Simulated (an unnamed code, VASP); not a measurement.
## ZrPbSe3 in two plane-wave programs

Aim: how closely do two programs agree when they are given the same cell, functional and k mesh? The cell is generated by rule, not measured, and may not be a known phase. The cell is taken from a series of runs on this material, whose earlier steps may have relaxed, scaled, displaced or heated it; both programs get it as it stands.

Main program and level: unnamed code; plane waves, with VASP 6.6.1 beside it; LDA.

The structure was built from a prototype and need not be the compound's stable phase.

## 1. The structure

Symmetry: Pm-3m, No. 221, cubic system. Conventional cell: a = 5.116 Å, b = 5.116 Å, c = 5.116 Å, α = 90.00°, β = 90.00°, γ = 90.00°. Nearest to Pb lie 12 Se at 3.62 Å. Nearest to Zr lie 6 Se at 2.56 Å. Nearest to Se lie 2 Zr at 2.56 Å. Farther neighbours and most contacts between anions are not listed.

## 2. The unnamed code: zone-centre phonons, LDA

The unnamed code runs on its PAW soft_1 files.

Second derivatives magnify differences that forces hide, and they need a tight electronic threshold.

File input.yaml:

```yaml
crystal:
  lattice:
    - [5.1163184678, 0.0, 0.0]
    - [0.0, 5.1163184678, 0.0]
    - [0.0, 0.0, 5.1163184678]
  atoms:
    - { symbol: Pb, position: [0.0, 0.0, 0.0] }
    - { symbol: Zr, position: [0.5, 0.5, 0.5] }
    - { symbol: Se, position: [0.5, 0.5, 0.0] }
    - { symbol: Se, position: [0.5, 0.0, 0.5] }
    - { symbol: Se, position: [0.0, 0.5, 0.5] }
kpoints:
  mp_grid: { grid: [8, 8, 8] }
hamiltonian:
  xc: lda
  pseudopotentials: { kind: paw, paw: { folder: soft_1 }, xc_functional: pbe }
scf:
  occupations: { method: methfessel_paxton, width: 0.2 }
output:
  eigenvalues: true
phonons:
  method: dfpt
```

Run with:

```console
> dft run input.yaml --threads 4 --pin off --max-ram 16384MiB --backend cpu --events-out ev --progress --plain --runs-dir out
```

Numbers of over 12 decimals in the logs are rounded to 6 here.

What it wrote:

```text
zone centre: on kpoints.mp_grid the ground state, and the responses unless they are solved on pairs of k-points, stand on 125 of the mesh's 512 k-points, reduced under 8 symmetry operations, with k and −k counted as one. Each operation leaves every solved displacement unchanged or reverses it
Engine: dft, aarch64-unknown-linux-gnu
Pseudopotentials: kind: paw
Pseudopotential: Pb, paw, valence charge 14, recommended cutoff 420 eV (normal), soft_1/Pb.paw
Pseudopotential: Zr, paw, valence charge 12, recommended cutoff 420 eV (normal), soft_1/Zr.paw
Pseudopotential: Se, paw, valence charge 16, recommended cutoff 420 eV (normal), soft_1/Se.paw
Functional definition: SPW92
  exchange = slater_x
  correlation = pw_c
Crystal: 5 atoms, lattice volume = 133.928 Å³
Basis set: ecut = 420 eV, 2601 PW (Γ), exchange–correlation on 72×72×72 points (8 copies of the dense FFT grid, shifted against one another)
Bands: 45, of which v1, the nominal top of the filled ones, is band 37 counted from 1 (36 counted from 0)
Symmetry: 48 space group operations
k-points: 125 of 512 (irreducible under 8 space group operations)
Non-local potential: Pb, projectors of the file, l = 0: 2, l = 1: 2, l = 2: 2, l = 3: 1
Non-local potential: Zr, projectors of the file, l = 0: 3, l = 1: 2, l = 2: 2, l = 3: 1
Non-local potential: Se, projectors of the file, l = 0: 2, l = 1: 2, l = 2: 3, l = 3: 1
PAW form: soft (Blöchl's): semilocal exchange-correlation on the pseudo side does not see the compensation charge
PAW frozen core: Pb, regenerated for the run's functional, and the local potential with it (the file was generated under x = pbe(κ = 0.804, μ = 0.219515), c = pbe(β = 0.066725))
PAW frozen core: Zr, regenerated for the run's functional, and the local potential with it (the file was generated under x = pbe(κ = 0.804, μ = 0.219515), c = pbe(β = 0.066725))
PAW frozen core: Se, regenerated for the run's functional, and the local potential with it (the file was generated under x = pbe(κ = 0.804, μ = 0.219515), c = pbe(β = 0.066725))
PAW one-centre angular grid: Pb, 590 points (default); XC on 64 Gauss nodes
PAW one-centre angular grid: Zr, 590 points (default); XC on 64 Gauss nodes
PAW one-centre angular grid: Se, 590 points (default); XC on 64 Gauss nodes
Initial density: superposition of atomic densities (chi_scale 0.1, normalization cell, long waves kept (reshape's long-wave potential 0.00 eV rms))
Initial wavefunctions: pseudopotential atomic-orbital guess
Functional: x = slater, c = lda
SCF iter   1: F=—  HF=-31839.343632 eV  |F-HF|=—  |Δ(HF+E_count)|=         —  Δρ=7.12e-2  dr2=2.48e1  ethr=3.10e-3  ⟨swp⟩=7.0  Hψ=20696  notcnv=0
preconditioner: auto → Resta (q_TF=auto, 2.471 Å⁻¹)  ε∞=4.5  [insulator: Δε(μ)=0.137 eV  Ē_g=10.327 eV  σ=0.200 eV  W_gap=0.54  n_scr=32 (ndim 8)  ℏωp=19.3 eV  f_vac=0.002  D(μ)=1.46/eV (n_scr^D=6)  ε∞_Penn≈4.5]
SCF iter   2: F=—  HF=-31835.960882 eV  |F-HF|=—  |Δ(HF+E_count)|=    3.38e0  S|Δr|=    0.00e0  Δρ=3.19e-2  dr2=5.42e0  ethr=3.10e-3  ⟨swp⟩=3.0  Hψ=9326  notcnv=0  defer=113
preconditioner: auto → Kerker (q_TF=auto, 2.471 Å⁻¹)  [metal: Δε(μ)=0.038 eV  Ē_g=10.776 eV  σ=0.200 eV  W_gap=0.16  n_scr=32 (ndim 8)  ℏωp=19.3 eV  f_vac=0.002  D(μ)=3.81/eV (n_scr^D=26)]
SCF iter   3: F=—  HF=-31834.785290 eV  |F-HF|=—  |Δ(HF+E_count)|=    1.18e0  S|Δr|=    0.00e0  Δρ=7.94e-3  dr2=3.10e-1  ethr=3.10e-3  ⟨swp⟩=3.0  Hψ=8999  notcnv=0  defer=139
SCF iter   4: F=—  HF=-31834.716302 eV  |F-HF|=—  |Δ(HF+E_count)|=   6.90e-2  S|Δr|=    0.00e0  Δρ=1.82e-3  dr2=5.01e-3  ethr=4.19e-4  ⟨swp⟩=1.9  Hψ=7778  notcnv=0  defer=152
SCF iter   5: F=—  HF=-31834.716427 eV  |F-HF|=—  |Δ(HF+E_count)|=   1.24e-4  S|Δr|=    0.00e0  Δρ=5.99e-4  dr2=5.88e-4  ethr=6.77e-6  ⟨swp⟩=2.0  Hψ=10002  notcnv=0  defer=152
SCF iter   6: F=—  HF=-31834.715854 eV  |F-HF|=—  |Δ(HF+E_count)|=   5.72e-4  S|Δr|=    0.00e0  Δρ=2.72e-4  dr2=1.65e-4  ethr=7.94e-7  ⟨swp⟩=2.0  Hψ=9977  notcnv=0  defer=152
SCF iter   7: F=—  HF=-31834.715824 eV  |F-HF|=—  |Δ(HF+E_count)|=   2.98e-5  S|Δr|=    0.00e0  Δρ=1.11e-4  dr2=5.60e-5  ethr=2.23e-7  ⟨swp⟩=2.0  Hψ=6872  notcnv=0  defer=152
SCF iter   8: F=—  HF=-31834.715816 eV  |F-HF|=—  |Δ(HF+E_count)|=   8.24e-6  S|Δr|=    0.00e0  Δρ=4.24e-5  dr2=6.28e-6  ethr=7.56e-8  ⟨swp⟩=2.0  Hψ=5775  notcnv=0  defer=152
SCF iter   9: F=—  HF=-31834.715815 eV  |F-HF|=—  |Δ(HF+E_count)|=   1.12e-6  S|Δr|=    0.00e0  Δρ=1.19e-5  dr2=4.11e-7  ethr=8.48e-9  ⟨swp⟩=2.0  Hψ=6307  notcnv=0  defer=152
SCF iter  10: F=—  HF=-31834.715815 eV  |F-HF|=—  |Δ(HF+E_count)|=   6.79e-8  S|Δr|=    0.00e0  Δρ=2.26e-6  dr2=1.08e-8  ethr=5.55e-10  ⟨swp⟩=2.0  Hψ=6766  notcnv=0  defer=152
SCF iter  11: F=—  HF=-31834.715815 eV  |F-HF|=—  |Δ(HF+E_count)|=   1.32e-9  S|Δr|=    0.00e0  Δρ=5.64e-7  dr2=4.50e-10  ethr=1.46e-11  ⟨swp⟩=2.0  Hψ=8369  notcnv=0  defer=152
SCF iter  12: F=—  HF=-31834.715815 eV  |F-HF|=—  |Δ(HF+E_count)|=  5.09e-11  S|Δr|=    0.00e0  Δρ=1.20e-7  dr2=2.72e-11  ethr=1.00e-12  ⟨swp⟩=2.4  Hψ=9097  notcnv=0  defer=152
SCF iter  13: F=-31834.715815 eV  HF=-31834.715815 eV  |F-HF|=0.00e0  |Δ(HF+E_count)|=    0.00e0  S|Δr|=    0.00e0  Δρ=3.42e-8  dr2=1.96e-12  ethr=1.00e-12  ⟨swp⟩=13.2  Hψ=29991  notcnv=0
SCF 1 converged in 13 iterations: F = -31834.715815 eV  dr2 = 1.96e-12
  greatest PAW one-centre occupation: 1.000 electrons in one spin orbital (limit 2), on the Se atom at site 2 (counted from 0), in its partial waves of l = 2
DFPT response loops at Γ: preconditioner auto → Kerker (q_TF=auto, 2.471 Å⁻¹) (partly filled bands, converged f_vac=0.015); β = 1.00, the filter's whole step (`scf.mixing.beta` (0.50) is not read by the response loops under this deck's `scf.mixing.preconditioner`; to damp them name `kerker` or `kerker_dos`, under which they read `scf.mixing.beta`, and type it under 1.00, their step now; both keys bind the ground state too); Broyden in place of MSR1
SCF converged after 13 iterations
Stability not checked: this state was not tested for a lower state beside it, because cold or Methfessel-Paxton smearing, or corrected tetrahedra, fill the levels in a way that the test cannot read (fill_not_monotonic; see scf.lower_state_search)
Free energy (F): -31834.715815 eV
Harris-Foulkes:  -31834.715815 eV  (|F-HF|=0.00e0)
Internal energy: -31834.719633 eV  (E = F + TS)
E sigma→0 (E₀):  -31834.716770 eV
Entropy (-TS):   0.003818 eV (0.764 meV/atom)
Fermi energy:    8.855249 eV
--- Per-component energies (eV) ---
  E_band       = -1351.674091
  E_kinetic    = 943.972819
  E_local      = -10120.639735  (includes V_loc(G=0)·N_el)
  E_nonlocal   = -665.188051
  E_hartree    = 5015.886265
  E_xc         = -613.694186
  E_vxc        = -594.723496  (∫ρ·V_xc dr)
  E_paw        = -19082.516026  (= ΣΔE_a)
  E_vpaw       = -946.866968  (= ΣTr[D̂ρ^β])
  E_aug_tail   = -0.001164  (compensation charges beyond the density's cutoff)
  E_ewald      = -7319.484410
  E_core_change = 6.944856  (= ΣΔE_core)
  E_smearing   = 0.003818  (= −TS)
  E_closure    = 0.000000  (closes the sum)
  Σ components = -31834.715815   (vs F -31834.715815, Δ=0.00e0)
--- Band table (eV; the first three rows and the last of 125) ---
  k-point 0: bands = [... 33 lower, 7.4666, 7.9794, 7.9794, 7.9794, 8.8676, 8.8676, 8.8676, 11.1750, ... 4 higher]
  k-point 1: bands = [... 33 lower, 7.3844, 7.5216, 7.8927, 7.8927, 8.8760, 9.3545, 9.3545, 10.9121, ... 4 higher]
  k-point 2: bands = [... 33 lower, 6.9747, 7.2024, 7.9329, 7.9329, 8.8964, 10.0541, 10.1080, 10.1080, ... 4 higher]
  k-point 124: bands = [... 33 lower, 4.7658, 8.8749, 8.8749, 8.8749, 10.2986, 10.2986, 10.2986, 13.1016, ... 4 higher]
--- Phonons (Γ-DFPT): 4 representative perturbations + reference, on 125 of 512 k-points (Σ response iterations 12) ---
  k mesh reduced under 8 symmetry operations, with k and −k counted as one. Each operation leaves every solved displacement unchanged or reverses it
  ASR residual: 1.390e-4 → 0.000e0 eV/Å²; symmetrization residual: 1.297e-5 eV/Å²
  ASR residual per site (eV/Å²): 1.39e-4 9.83e-6 5.74e-5 5.74e-5 5.74e-5
  Γ frequencies (cm⁻¹): -93.56 -93.56 -93.56 -84.43 -84.43 -84.43 -57.34 -57.34 -57.34 0.00 0.00 0.00 254.60 254.60 254.60
  non-analytic LO–TO correction: not included (Born effective charges unavailable; polar crystals: no LO–TO splitting at Γ)
```

The job ended after 2 min (4 threads of Arm Neoverse V1, shared host; peak memory 2.4 GiB).

## 3. VASP: zone-centre phonons, LDA

The same cell, functional (in two slightly different forms), mesh and smearing now go to VASP, with its own data sets.

Lines of VASP's logs that name or quote its potential files are left out.

File INCAR:

```
SYSTEM = ZrPbSe3
PREC = Accurate
ENCUT = 500
EDIFF = 1E-08
NELM = 120
ISMEAR = 1
SIGMA = 0.2
LREAL = .FALSE.
ALGO = Normal
GGA = PW92
NBANDS = 28
LASPH = .TRUE.
LORBIT = 11
LWAVE = .FALSE.
LCHARG = .FALSE.
ISIF = 2
IBRION = 8
GGA_COMPAT = .FALSE.
KPAR = 2
```

File POSCAR:

```
ZrPbSe3
1.0
    5.1163184678      0.0000000000      0.0000000000
    0.0000000000      5.1163184678      0.0000000000
    0.0000000000      0.0000000000      5.1163184678
Pb Zr Se
1 1 3
Direct
    0.0000000000      0.0000000000      0.0000000000
    0.5000000000      0.5000000000      0.5000000000
    0.5000000000      0.5000000000      0.0000000000
    0.5000000000      0.0000000000      0.5000000000
    0.0000000000      0.5000000000      0.5000000000
```

File KPOINTS:

```
Automatic mesh
0
Gamma
8 8 8
0 0 0
```

Potentials, in the order of the species: Pb_d, Zr_sv and Se (LDA family, release 64).

Run with:

```console
> mpirun -np 2 vasp_std
```

What it wrote:

```text
[banner, memory and clock lines left out]
running    2 mpi-ranks, on    1 nodes
 distrk:  each k-point on    1 cores,    2 groups
 distr:  one band on    1 cores,    1 groups

 POSCAR found type information on POSCAR PbZrSe
 POSCAR found :  3 types and       5 ions
|                                                                             |
|               ----> ADVICE to this user running VASP <----                  |
|                                                                             |
|     You enforced a specific xc type in the INCAR file but a different       |
|     [... a line on the potential file left out ...]
|     I HOPE YOU KNOW WHAT YOU ARE DOING!                                     |
|                                                                             |

 LDA part: xc-table for (Slater(with rela. corr.)+PW92), standard interpolation
 POSCAR, INCAR and KPOINTS ok, starting setup
 FFT: planning ... GRIDC
 FFT: planning ... GRID_SOFT
 FFT: planning ... GRID
 WAVECAR not read
 entering main loop
       N       E                     dE             d eps       ncg     rms          rms(c)
DAV:   1     0.426045391911E+03    0.42605E+03   -0.19777E+04  1960   0.145E+03
DAV:   2     0.197362034404E+02   -0.40631E+03   -0.39346E+03  2068   0.392E+02
DAV:   3    -0.286994405881E+02   -0.48436E+02   -0.46692E+02  3152   0.134E+02
DAV:   4    -0.317458136201E+02   -0.30464E+01   -0.30340E+01  2928   0.260E+01
DAV:   5    -0.319277428177E+02   -0.18193E+00   -0.18183E+00  3188   0.489E+00    0.172E+01
DAV:   6    -0.295228465238E+02    0.24049E+01   -0.64555E+00  2072   0.129E+01    0.718E+00
DAV:   7    -0.293244038549E+02    0.19844E+00   -0.10008E+00  3244   0.465E+00    0.334E+00
DAV:   8    -0.293025491777E+02    0.21855E-01   -0.93168E-02  2284   0.170E+00    0.675E-01
DAV:   9    -0.293004421304E+02    0.21070E-02   -0.15494E-02  2676   0.758E-01    0.214E-01
DAV:  10    -0.293002498897E+02    0.19224E-03   -0.14979E-03  2740   0.210E-01    0.106E-01
DAV:  11    -0.293002773784E+02   -0.27489E-04   -0.47221E-04  2556   0.177E-01    0.291E-02
DAV:  12    -0.293002530340E+02    0.24344E-04   -0.95875E-05  2600   0.614E-02    0.127E-02
DAV:  13    -0.293002523225E+02    0.71150E-06   -0.11842E-05  2500   0.292E-02    0.575E-03
DAV:  14    -0.293002523061E+02    0.16438E-07   -0.48906E-07  3048   0.388E-03    0.146E-03
DAV:  15    -0.293002523052E+02    0.86038E-09   -0.39686E-08  2212   0.140E-03
   1 F= -.29300252E+02 E0= -.29301485E+02  d E =0.369686E-02
 Linear response reoptimize wavefunctions to high precision
DAV:   1    -0.293002523040E+02    0.12069E-08   -0.45367E-09  1696   0.467E-04
DAV:   2    -0.293002523040E+02   -0.21828E-10   -0.56331E-10  1316   0.226E-04
 Linear response DOF=           4
 Linear response progress:
  Degree of freedom:   1/  4
       N       E                     dE             d eps       ncg     rms          rms(c)
RMM:   1    -0.340422583909E+00   -0.34042E+00   -0.26888E-01  5713   0.333E+00
RMM:   2    -0.342677972913E+00   -0.22554E-02   -0.71337E-03  6440   0.468E-01    0.433E-02
RMM:   3    -0.342384339202E+00    0.29363E-03   -0.58623E-04  6750   0.129E-01    0.249E-02
RMM:   4    -0.341974660512E+00    0.40968E-03   -0.64751E-05  7041   0.472E-02    0.442E-03
RMM:   5    -0.341938453121E+00    0.36207E-04   -0.12448E-05  8022   0.176E-02    0.269E-03
RMM:   6    -0.341967620333E+00   -0.29167E-04   -0.21035E-06  7864   0.737E-03    0.385E-04
RMM:   7    -0.341968194761E+00   -0.57443E-06   -0.83482E-07  8483   0.362E-03    0.230E-04
RMM:   8    -0.341969717198E+00   -0.15224E-05   -0.30175E-07  8996   0.190E-03    0.135E-04
RMM:   9    -0.341970703799E+00   -0.98660E-06   -0.16756E-07  9005   0.102E-03    0.654E-05
RMM:  10    -0.341970708695E+00   -0.48959E-08   -0.72887E-08  9258   0.575E-04    0.134E-05
 first order change of Fermi-energy   0.13986E-03
 force on displaced ion       1 direction 1 :   2.792  -0.000  -0.000
 Linear response progress:
  Degree of freedom:   2/  4
       N       E                     dE             d eps       ncg     rms          rms(c)
RMM:   1    -0.748107974537E+00   -0.74811E+00    0.34319E+00  5358   0.103E+01
RMM:   2    -0.693703074993E+00    0.54405E-01   -0.25904E-01  7034   0.199E+00    0.210E-01
RMM:   3    -0.697778783534E+00   -0.40757E-02   -0.48415E-02  8002   0.579E-01    0.820E-02
RMM:   4    -0.699684368448E+00   -0.19056E-02   -0.48320E-03  8755   0.200E-01    0.494E-02
RMM:   5    -0.699919894142E+00   -0.23553E-03   -0.79978E-04  8826   0.864E-02    0.216E-02
RMM:   6    -0.699834097160E+00    0.85797E-04   -0.19881E-04  9551   0.425E-02    0.530E-03
RMM:   7    -0.699834436333E+00   -0.33917E-06   -0.65823E-05 10046   0.205E-02    0.184E-03
RMM:   8    -0.699847728753E+00   -0.13292E-04   -0.30201E-05 10039   0.117E-02    0.705E-04
RMM:   9    -0.699862647039E+00   -0.14918E-04   -0.17433E-05  9963   0.752E-03    0.308E-04
RMM:  10    -0.699867651223E+00   -0.50042E-05   -0.12303E-05 10165   0.527E-03    0.196E-04
RMM:  11    -0.699866780644E+00    0.87058E-06   -0.86625E-06 10478   0.396E-03    0.136E-04
RMM:  12    -0.699865705378E+00    0.10753E-05   -0.84026E-06 10388   0.320E-03    0.309E-04
RMM:  13    -0.699866886596E+00   -0.11812E-05   -0.92497E-06  9931   0.267E-03    0.298E-04
RMM:  14    -0.699869146342E+00   -0.22597E-05   -0.72583E-06 10007   0.230E-03    0.240E-04
RMM:  15    -0.699869997336E+00   -0.85099E-06   -0.73330E-06 10553   0.198E-03    0.267E-04
 first order change of Fermi-energy   0.72752E-03
 force on displaced ion       2 direction 1 :  -4.506  -0.000   0.000
 Linear response progress:
  Degree of freedom:   3/  4
       N       E                     dE             d eps       ncg     rms          rms(c)
RMM:   1    -0.940506062711E-01   -0.94051E-01    0.23370E-02 14075   0.931E-01
RMM:   2    -0.900720960009E-01    0.39785E-02   -0.68151E-03 12935   0.315E-01    0.529E-02
RMM:   3    -0.904104665010E-01   -0.33837E-03   -0.10054E-03 13270   0.127E-01    0.255E-02
RMM:   4    -0.907431912401E-01   -0.33272E-03   -0.23010E-04 13219   0.508E-02    0.919E-03
RMM:   5    -0.908105977933E-01   -0.67407E-04   -0.74561E-05 15031   0.226E-02    0.691E-03
RMM:   6    -0.908228412382E-01   -0.12243E-04   -0.17371E-05 14808   0.941E-03    0.197E-03
RMM:   7    -0.908287661799E-01   -0.59249E-05   -0.22657E-06 15009   0.458E-03    0.133E-03
RMM:   8    -0.908287341080E-01    0.32072E-07    0.98667E-06 15879   0.247E-03    0.763E-04
RMM:   9    -0.908298309856E-01   -0.10969E-05    0.17575E-05 15506   0.146E-03    0.430E-04
RMM:  10    -0.908302789075E-01   -0.44792E-06    0.12202E-05 15149   0.102E-03    0.500E-05
RMM:  11    -0.908303678661E-01   -0.88959E-07    0.10416E-05 16171   0.649E-04    0.113E-04
RMM:  12    -0.908304675792E-01   -0.99713E-07    0.50852E-06 17068   0.444E-04    0.709E-05
RMM:  13    -0.908305337803E-01   -0.66201E-07    0.53639E-06 17203   0.308E-04    0.872E-05
RMM:  14    -0.908304862896E-01    0.47491E-07    0.29182E-06 16576   0.220E-04    0.114E-04
[...]
RMM:  20    -0.908308781897E-01    0.36766E-08    0.60552E-07 15182   0.514E-05    0.128E-05
RMM:  21    -0.908308624150E-01    0.15775E-07    0.36597E-07 15023   0.439E-05    0.419E-06
RMM:  22    -0.908308581591E-01    0.42559E-08    0.32186E-07 14622   0.376E-05    0.188E-06
RMM:  23    -0.908308577974E-01    0.36174E-09    0.21898E-07 13718   0.333E-05    0.115E-06
RMM:  24    -0.908308551976E-01    0.25998E-08    0.21718E-07 13859   0.307E-05    0.707E-07
RMM:  25    -0.908308535782E-01    0.16195E-08    0.11053E-07 13122   0.285E-05    0.176E-06
RMM:  26    -0.908308553140E-01   -0.17359E-08    0.14589E-07 12827   0.272E-05    0.141E-06
RMM:  27    -0.908308579490E-01   -0.26350E-08    0.71542E-08 12779   0.260E-05    0.931E-07
 first order change of Fermi-energy  -0.10290E-03
 force on displaced ion       3 direction 1 :   1.350   0.000   0.000
 Linear response progress:
  Degree of freedom:   4/  4
       N       E                     dE             d eps       ncg     rms          rms(c)
RMM:   1    -0.101977004948E+00   -0.10198E+00    0.48778E-03  9191   0.111E+00
RMM:   2    -0.944251714214E-01    0.75518E-02   -0.15146E-02  8273   0.349E-01    0.112E-01
RMM:   3    -0.951931073392E-01   -0.76794E-03   -0.33137E-03  8124   0.175E-01    0.699E-02
RMM:   4    -0.956937554371E-01   -0.50065E-03   -0.93301E-04  8216   0.962E-02    0.204E-02
RMM:   5    -0.957946148635E-01   -0.10086E-03   -0.26645E-04  8894   0.473E-02    0.890E-03
RMM:   6    -0.958788370007E-01   -0.84222E-04   -0.68538E-05  9149   0.229E-02    0.328E-03
RMM:   7    -0.958529945658E-01    0.25842E-04   -0.38053E-05  8837   0.118E-02    0.111E-03
RMM:   8    -0.958634293104E-01   -0.10435E-04   -0.47543E-05  9491   0.650E-03    0.625E-04
RMM:   9    -0.958639747268E-01   -0.54542E-06   -0.58668E-05  9950   0.353E-03    0.453E-04
RMM:  10    -0.958674838615E-01   -0.35091E-05   -0.31280E-05  8929   0.237E-03    0.217E-04
RMM:  11    -0.958678063655E-01   -0.32250E-06   -0.25585E-05 10004   0.147E-03    0.115E-04
RMM:  12    -0.958688458851E-01   -0.10395E-05   -0.14083E-05  9588   0.103E-03    0.661E-05
RMM:  13    -0.958688856624E-01   -0.39777E-07   -0.12830E-05 10199   0.675E-04    0.421E-05
RMM:  14    -0.958690904349E-01   -0.20477E-06   -0.66706E-06  9799   0.470E-04    0.572E-05
RMM:  15    -0.958690625143E-01    0.27921E-07   -0.59230E-06  9799   0.333E-04    0.885E-05
RMM:  16    -0.958688742956E-01    0.18822E-06   -0.31067E-06  9512   0.252E-04    0.127E-04
RMM:  17    -0.958687749732E-01    0.99322E-07   -0.34016E-06  9498   0.188E-04    0.155E-04
RMM:  18    -0.958688053530E-01   -0.30380E-07   -0.19853E-06  9241   0.141E-04    0.164E-04
RMM:  19    -0.958688796792E-01   -0.74326E-07   -0.15262E-06  8792   0.115E-04    0.154E-04
RMM:  20    -0.958689246636E-01   -0.44984E-07   -0.10416E-06  9048   0.907E-05    0.144E-04
 first order change of Fermi-energy  -0.94701E-03
 force on displaced ion       3 direction 3 :  -0.000   0.000 -13.557
 Linear response finished
```

[end of part 1 of 2]

[Lines on the potential files, build, host, timing and source positions are cut from VASP's logs without a mark.]

[Logs are printed without paths, hosts, clocks, repeated set-up lines and the standing remarks that a program may print on its own settings, such as how far it seeks lower states.]

[Hosts, paths, dates, database ids (printed as entryN), source tags and the programs' standing remarks are cut or masked in the printed files.]

[VASP runs that did not converge can be left out without a line of their own.]
